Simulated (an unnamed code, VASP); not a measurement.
## Cross-check of ZrGe between VASP and the unnamed code

Aim: how closely do two programs agree when they are given the same cell, functional and k mesh? The cell is generated by rule, not measured, and may not be a known phase. The cell is taken from a series of runs on this material, whose earlier steps may have relaxed, scaled, displaced or heated it; both programs get it as it stands.

Program: the unnamed code. Level of theory: plane waves, with VASP 6.6.1 beside it; LDA. Results are calculated unless marked as measured.

The structure was built from a prototype and need not be the compound's stable phase.

## Step 1: Starting point

It takes space group P6_3/mmc (No. 194, hexagonal). Conventional cell: a = 3.731 Å, b = 3.731 Å, c = 5.970 Å, α = 90.00°, β = 90.00°, γ = 120.00°. Nearest to Zr lie 6 Ge at 2.62 Å. Ge has 6 Zr at 2.62 Å nearest. Farther neighbours are not listed.

## Step 2: VASP: single point, LDA

A single point takes one fixed geometry, so differences don't come from the geometry; what else differs is listed under the comparison.

Lines of VASP's logs that name or quote its potential files are left out.

INCAR reads:

```
SYSTEM = ZrGe
PREC = Accurate
ENCUT = 500
EDIFF = 1E-06
NELM = 120
ISMEAR = 0
SIGMA = 0.1
LREAL = .FALSE.
ALGO = Normal
GGA = PW92
NBANDS = 32
LASPH = .TRUE.
LORBIT = 11
LWAVE = .FALSE.
LCHARG = .FALSE.
ISIF = 2
GGA_COMPAT = .FALSE.
```

POSCAR reads:

```
ZrGe
1.0
    3.7312600000      0.0000000000      0.0000000000
   -1.8656300000      3.2313700000      0.0000000000
    0.0000000000      0.0000000000      5.9700200000
Zr Ge
2 2
Direct
    0.0000000000      0.0000000000      0.0000000000
    0.0000000000      0.0000000000      0.5000000000
    0.3333333333      0.6666666667      0.2500000000
    0.6666666667      0.3333333333      0.7500000000
```

KPOINTS reads:

```
Automatic mesh
0
Gamma
6 6 4
0 0 0
```

Potentials, in the order of the species: Zr_sv and Ge_d (LDA family, release 64).

Run with:

```console
$ mpirun -np 1 vasp_std
```

Numbers of over 12 decimals in the logs are rounded to 6 here.

The log of the run:

```text
[banner, memory and clock lines left out]
running    1 mpi-ranks, on    1 nodes
 distrk:  each k-point on    1 cores,    1 groups
 distr:  one band on    1 cores,    1 groups

 POSCAR found type information on POSCAR ZrGe
 POSCAR found :  2 types and       4 ions
|                                                                             |
|               ----> ADVICE to this user running VASP <----                  |
|                                                                             |
|     You enforced a specific xc type in the INCAR file but a different       |
|     [... a line on the potential file left out ...]
|     I HOPE YOU KNOW WHAT YOU ARE DOING!                                     |
|                                                                             |

 LDA part: xc-table for (Slater(with rela. corr.)+PW92), standard interpolation
 POSCAR, INCAR and KPOINTS ok, starting setup
 FFT: planning ... GRIDC
 FFT: planning ... GRID_SOFT
 FFT: planning ... GRID
 WAVECAR not read
 entering main loop
       N       E                     dE             d eps       ncg     rms          rms(c)
DAV:   1     0.588852290918E+03    0.58885E+03   -0.26094E+04  1688   0.374E+03
DAV:   2     0.590674941680E+02   -0.52978E+03   -0.51647E+03  1368   0.894E+02
DAV:   3    -0.259958376708E+02   -0.85063E+02   -0.83631E+02  1944   0.210E+02
DAV:   4    -0.318891960746E+02   -0.58934E+01   -0.58708E+01  1888   0.564E+01
DAV:   5    -0.320912961316E+02   -0.20210E+00   -0.20208E+00  2072   0.957E+00    0.241E+01
DAV:   6    -0.305318201003E+02    0.15595E+01   -0.43141E+00  2288   0.458E+01    0.959E+00
DAV:   7    -0.304449593441E+02    0.86861E-01   -0.14597E+00  1768   0.739E+00    0.240E+00
DAV:   8    -0.304336523721E+02    0.11307E-01   -0.14148E-01  1968   0.399E+00    0.112E+00
DAV:   9    -0.304330896041E+02    0.56277E-03   -0.14444E-02  1928   0.142E+00    0.217E-01
DAV:  10    -0.304326187587E+02    0.47085E-03   -0.25642E-03  1896   0.417E-01    0.388E-02
DAV:  11    -0.304326270224E+02   -0.82636E-05   -0.36160E-04  2096   0.171E-01    0.288E-02
DAV:  12    -0.304326198927E+02    0.71297E-05   -0.38620E-05  1792   0.609E-02    0.749E-03
DAV:  13    -0.304326199173E+02   -0.24578E-07   -0.20536E-06  1176   0.151E-02
   1 F= -.30432620E+02 E0= -.30423920E+02  d E =-.174006E-01
```

Parts of OUTCAR (step 2):

```text
ion  position               nearest neighbor table
   1  0.000  0.000  0.000-   3 2.62   4 2.62   4 2.62   3 2.62   4 2.62   3 2.62   2 2.99   2 2.99

  LATTYP: Found a hexagonal cell.
 ALAT       =     3.7312600000
 C/A-ratio  =     1.6000010720

 Subroutine GETGRP returns: Found 24 space group operations
 (whereof 12 operations were pure point group operations)

The static configuration has the point symmetry D_3d.
 The point group associated with its full space group is D_6h.

 Found     21 irreducible k-points:

   k-points           NKPTS =     21   k-points in BZ     NKDIM =     21   number of bands    NBANDS=     32

   dimension x,y,z NGX =    28 NGY =   28 NGZ =   48
   dimension x,y,z NGXF=    56 NGYF=   56 NGZF=   96

   ENCUT  =  500.0 eV  36.75 Ry    6.06 a.u.   6.80  6.80 10.88*2*pi/ulx,y,z

   NELECT =      52.0000    total number of electrons

 k-points in reciprocal lattice and weights: Automatic mesh
   0.00000000  0.00000000  0.00000000       0.007
   0.16666667  0.00000000  0.00000000       0.042
   0.33333333 -0.00000000  0.00000000       0.042
   0.50000000  0.00000000  0.00000000       0.021
   0.16666667  0.16666667  0.00000000       0.042
   0.33333333  0.16666667  0.00000000       0.083
   0.33333333  0.33333333  0.00000000       0.014
   0.00000000  0.00000000  0.25000000       0.014
   0.16666667  0.00000000  0.25000000       0.083
[...]
0.33333333  0.16666667  0.50000000       0.083
   0.33333333  0.33333333  0.50000000       0.014

 average (electrostatic) potential at core
       1 -73.8580       2 -73.8580       3 -70.0372       4 -70.0372

 E-fermi :   8.6706

 k-point     1 :       0.0000    0.0000    0.0000
  band No.  band energies     occupation
    ...
     20       1.6416      2.00000
     21       4.1060      2.00000
     22       6.5402      2.00000
     23       6.5402      2.00000
     24       7.4458      2.00000
     25       9.2066      0.00000
     26       9.2066      0.00000
     27       9.8066      0.00000
     28       9.8066      0.00000
     29      11.7991      0.00000
    ...

 k-point     2 :       0.1667    0.0000    0.0000
  band No.  band energies     occupation
    ...
     22       6.5827      2.00000
     23       6.6987      2.00000
     24       7.3688      2.00000
     25       8.2435      2.00000
     26       8.5957      1.71097
     27       8.7330      0.37802
     28      10.2410      0.00000
     29      11.6790      0.00000
     30      11.8691      0.00000
     31      12.5345      0.00000
    ...

 k-point     3 :       0.3333   -0.0000    0.0000
  band No.  band energies     occupation
    ...
     22       5.8363      2.00000
     23       6.6464      2.00000
     24       7.0821      2.00000
     25       7.6610      2.00000
     26       7.8696      2.00000
     27       8.9483      0.00009
     28      11.3142      0.00000
     29      11.3366      0.00000
     30      12.0186      0.00000
     31      12.4156      0.00000
    ...

  Total        6.8436644      6.8436816     16.4470186      0.0000000      0.0000000      0.0000000
  in kB      152.3285475    152.3289296    366.0831833      0.0000000      0.0000000      0.0000000
  external PRESSURE =     223.5802201 kB  Pullay stress =       0.0000000 kB

  energy-cutoff  :      500.00
  volume of cell :       71.98
      direct lattice vectors                 reciprocal lattice vectors
     3.731260000  0.000000000  0.000000000     0.268005982  0.154733132  0.000000000
    -1.865630000  3.231370000  0.000000000     0.000000000  0.309466264  0.000000000
     0.000000000  0.000000000  5.970020000     0.000000000  0.000000000  0.167503626

 POSITION                                       TOTAL-FORCE (eV/Angst)
 -----------------------------------------------------------------------------------
      0.00000      0.00000      0.00000        -0.000000      0.000000     -0.000000
      0.00000      0.00000      2.98501        -0.000000      0.000000     -0.000000
     -0.00000      2.15425      1.49250         0.000000      0.000000     -0.000000
      1.86563      1.07712      4.47752        -0.000000     -0.000000      0.000000
 -----------------------------------------------------------------------------------
    total drift:                                0.000000     -0.000000      0.000000

  FREE ENERGIE OF THE ION-ELECTRON SYSTEM (eV)
  ---------------------------------------------------
  free  energy   TOTEN  =       -30.4326199173 eV

  energy  without entropy=      -30.4152193634  energy(sigma->0) =      -30.42391964

 total charge
# of ion       s       p       d       tot
------------------------------------------
    1        2.206   6.015   1.819  10.040
    2        2.206   6.015   1.819  10.040
    3        1.191   1.504  10.020  12.715
    4        1.191   1.504  10.020  12.715
--------------------------------------------------
tot          6.793  15.040  23.677  45.510

[... 3 further parts left out ...]
```

The k-mesh is coarse for a metal.

The run ends at a pressure of 22.36 GPa.

## Step 3: unnamed code: single point, LDA

The unnamed code runs on its default PAW (the set named soft_2) files.

The same cell, functional (in two slightly different forms), mesh and smearing now go to the unnamed code, which takes its cutoff from its data sets.

input.yaml reads:

```yaml
crystal:
  lattice:
    - [3.73126, 0.0, 0.0]
    - [-1.86563, 3.23137, 0.0]
    - [0.0, 0.0, 5.97002]
  atoms:
    - { symbol: Zr, position: [0.0, 0.0, 0.0] }
    - { symbol: Zr, position: [0.0, 0.0, 0.5] }
    - { symbol: Ge, position: [0.333333, 0.666667, 0.25] }
    - { symbol: Ge, position: [0.666667, 0.333333, 0.75] }
kpoints:
  mp_grid: { grid: [6, 6, 4] }
hamiltonian:
  xc: lda
scf:
  occupations: { method: gaussian, width: 0.1 }
output:
  forces: true
  stress: true
  eigenvalues: true
```

Run with:

```console
$ dft run input.yaml --threads 4 --pin off --max-ram 7168MiB --backend cpu --events-out ev --progress --plain --runs-dir out
```

The log of the run:

```text
Warning: the atoms were moved onto the symmetric positions of the space group found under crystal.symmetry.tolerance 1.0e-5 (fractional; no operation is sought that the atoms, as they stand in a round, miss by more than twice it, and no atom is moved by as much as it), and the run uses the moved positions. Before a round's move an operation carried an atom to 3.73e-6 Å from where it should land, the largest such dist [...]
Engine: dft, aarch64-unknown-linux-gnu
Pseudopotentials: kind: paw
Pseudopotential: Zr, paw, valence charge 12, recommended cutoff 420 eV (normal), Zr.paw
Pseudopotential: Ge, paw, valence charge 14, recommended cutoff 420 eV (normal), Ge.paw
Functional definition: SPW92
  exchange = slater_x
  correlation = pw_c
Crystal: 4 atoms, lattice volume = 71.981 Å³
Basis set: ecut = 420 eV, 1387 PW (Γ)
Bands: 32, of which v1, the nominal top of the filled ones, is band 26 counted from 1 (25 counted from 0)
Symmetry: 24 space group operations
Space group: P63/mmc (ITA 194), of the structure as read, at distance tolerance 4.2e-5 Å
k-points: 21 of 144
Non-local potential: Zr, projectors of the file, l = 0: 3, l = 1: 2, l = 2: 2, l = 3: 2
Non-local potential: Ge, projectors of the file, l = 0: 2, l = 1: 2, l = 2: 3, l = 3: 1
PAW form: soft (Blöchl's): semilocal exchange-correlation on the pseudo side does not see the compensation charge
PAW frozen core: Zr, regenerated for the run's functional, and the local potential with it (the file was generated under x = pbe(κ = 0.804, μ = 0.219515), c = pbe(β = 0.066725))
PAW frozen core: Ge, regenerated for the run's functional, and the local potential with it (the file was generated under x = pbe(κ = 0.804, μ = 0.219515), c = pbe(β = 0.066725))
PAW one-centre angular grid: Zr, 590 points (default); XC on 64 Gauss nodes
PAW one-centre angular grid: Ge, 590 points (default); XC on 64 Gauss nodes
Initial density: superposition of atomic densities (neutral atoms: chi_scale 0, normalization atom), corrected by the library's trained network
Initial wavefunctions: pseudopotential atomic-orbital guess
Functional: x = slater, c = lda
SCF iter   1: F=—  HF=-16587.888401 eV  |F-HF|=—  |Δ(HF+E_count)|=         —  Δρ=7.84e-3  dr2=3.20e-2  ethr=1.77e-3  ⟨swp⟩=5.4  Hψ=2632  notcnv=0
preconditioner: auto → Resta (q_TF=auto, 2.584 Å⁻¹)  ε∞=3.3  [insulator: Δε(μ)=0.129 eV  Ē_g=20.146 eV  σ=0.100 eV  W_gap=0.60  n_scr=22 (ndim 8)  ℏωp=30.3 eV  f_vac=0.000  D(μ)=3.35/eV (n_scr^D=34)  ε∞_Penn≈3.3]
SCF iter   2: F=—  HF=-16587.879580 eV  |F-HF|=—  |Δ(HF+E_count)|=   8.82e-3  Δρ=3.84e-3  dr2=8.57e-3  ethr=6.15e-5  ⟨swp⟩=1.2  Hψ=846  notcnv=0
SCF iter   3: F=—  HF=-16587.876817 eV  |F-HF|=—  |Δ(HF+E_count)|=   2.76e-3  Δρ=5.01e-4  dr2=1.03e-4  ethr=1.65e-5  ⟨swp⟩=2.0  Hψ=803  notcnv=0
automatic band count: iteration 3 solves 31 bands in place of 32: the levels show a gap, and the empty bands left out lie too high to hold charge; the band table lists the bands solved (type scf.n_extra_bands for more)
SCF iter   4: F=—  HF=-16587.876656 eV  |F-HF|=—  |Δ(HF+E_count)|=   1.61e-4  Δρ=1.68e-4  dr2=2.08e-5  ethr=1.98e-7  ⟨swp⟩=5.5  Hψ=2001  notcnv=0  defer=10
automatic band count: iteration 4 solves 32 bands in place of 31: the levels no longer show a gap clear of their residuals, so the SCF keeps every band
SCF iter   5: F=—  HF=-16587.876648 eV  |F-HF|=—  |Δ(HF+E_count)|=   8.49e-6  Δρ=3.41e-5  dr2=1.13e-6  ethr=4.01e-8  ⟨swp⟩=2.4  Hψ=1322  notcnv=0  defer=10
SCF iter   6: F=-16587.876648 eV  HF=-16587.876648 eV  |F-HF|=1.60e-9  |Δ(HF+E_count)|=   1.34e-7  Δρ=7.63e-6  dr2=2.40e-8  ethr=1.92e-10  ⟨swp⟩=8.1  Hψ=2897  notcnv=0
SCF 1 converged in 6 iterations: F = -16587.876648 eV  dr2 = 2.40e-8
  greatest PAW one-centre occupation: 0.998 electrons in one spin orbital (limit 2), on the Ge atom at site 3 (counted from 0), in its partial waves of l = 2
SCF converged after 6 iterations
Free energy (F): -16587.876648 eV
Harris-Foulkes:  -16587.876648 eV  (|F-HF|=1.60e-9)
Internal energy: -16587.859312 eV  (E = F + TS)
E sigma→0 (E₀):  -16587.867980 eV
Entropy (-TS):   -0.017336 eV (-4.334 meV/atom)
Fermi energy:    14.069348 eV
--- Per-component energies (eV) ---
  E_band       = -296.264551
  E_kinetic    = 911.284798
  E_local      = -5487.828863  (includes V_loc(G=0)·N_el)
  E_nonlocal   = 1012.094978
  E_hartree    = 2295.691176
  E_xc         = -480.955622
  E_vxc        = -523.779015  (∫ρ·V_xc dr)
  E_paw        = -9580.170044  (= ΣΔE_a)
  E_vpaw       = -799.420139  (= ΣTr[D̂ρ^β])
  E_aug_tail   = 0.000543  (compensation charges beyond the density's cutoff)
  E_ewald      = -5262.533734
  E_core_change = 4.557454  (= ΣΔE_core)
  E_smearing   = -0.017336  (= −TS)
  E_closure    = 0.000000  (closes the sum)
  Σ components = -16587.876648   (vs F -16587.876648, Δ=0.00e0)
--- Forces (eV/Å), atoms counted from 1 ---
  atom   1  Zr    -0.00000000    -0.00000000    -0.00000000
  atom   2  Zr     0.00000000    -0.00000000     0.00000000
  atom   3  Ge     0.00000000     0.00000000    -0.00000000
  atom   4  Ge    -0.00000000     0.00000000     0.00000000
  max |Σ_I F_I| component: 5.55e-17 eV/Å
--- Stress (GPa, compression-positive) ---
       14.996851       0.000000      -0.000000
        0.000000      14.996851       0.000000
       -0.000000       0.000000      36.448918
  P = ⅓ Tr σ = 22.1475 GPa (221.475 kbar)
--- Band table (eV; the first three rows and the last of 21) ---
  k-point 0: bands = [... 22 lower, 11.9439, 12.8490, 14.6113, 14.6113, 15.2107, 15.2107, 17.1993, 17.1993, ... 2 higher]
  k-point 1: bands = [... 22 lower, 12.2342, 12.9837, 14.2872, 14.2872, 14.8996, 14.8996, 16.7453, 16.8326, ... 2 higher]
  k-point 2: bands = [... 22 lower, 13.0638, 13.0638, 13.0638, 13.0638, 15.7218, 15.7218, 15.7218, 15.7218, ... 2 higher]
  k-point 20: bands = [... 22 lower, 12.4897, 12.4897, 12.6126, 12.6126, 15.4290, 15.4290, 16.5899, 16.5899, ... 2 higher]
```

Wall time 1.3 s (4 threads of Arm Neoverse V2, shared host).

In the SCF lines HF is the Harris–Foulkes energy and dr2 the Hartree energy of the density residual, in eV; the loop may stop once dr2 is under the threshold and the program's other checks hold. Hψ counts applications of the Hamiltonian.

The run ends at a pressure of 22.15 GPa.

## Step 4: Side by side

Known differences besides the potentials themselves: the cutoff is 420 eV in the unnamed code and 500 eV in VASP; VASP's log shows a relativistic correction to its local exchange, the unnamed code's none. Total energies have different zeros and are not compared.

Compared:

```
      quantity  unnamed  VASP  difference
pressure (GPa)   22.15  22.36       -0.21
```

## Step 5: What came out

```json
{
  "difference in pressure (single point, LDA)": "-0.21 GPa"
}
```

**Reading.** The difference in pressure is -0.21 GPa (single point, LDA), within the 1 GPa picked in this series as the mark of a large difference. How closely two codes agree says nothing of how well the functional describes the real material.

[Lines on the potential files, build, host, timing and source positions are cut from VASP's logs without a mark.]

[Logs are printed without paths, hosts, clocks, repeated set-up lines and the standing remarks that a program may print on its own settings, such as how far it seeks lower states.]

[Hosts, paths, dates, database ids (printed as entryN), source tags and the programs' standing remarks are cut or masked in the printed files.]

[VASP runs that did not converge can be left out without a line of their own.]
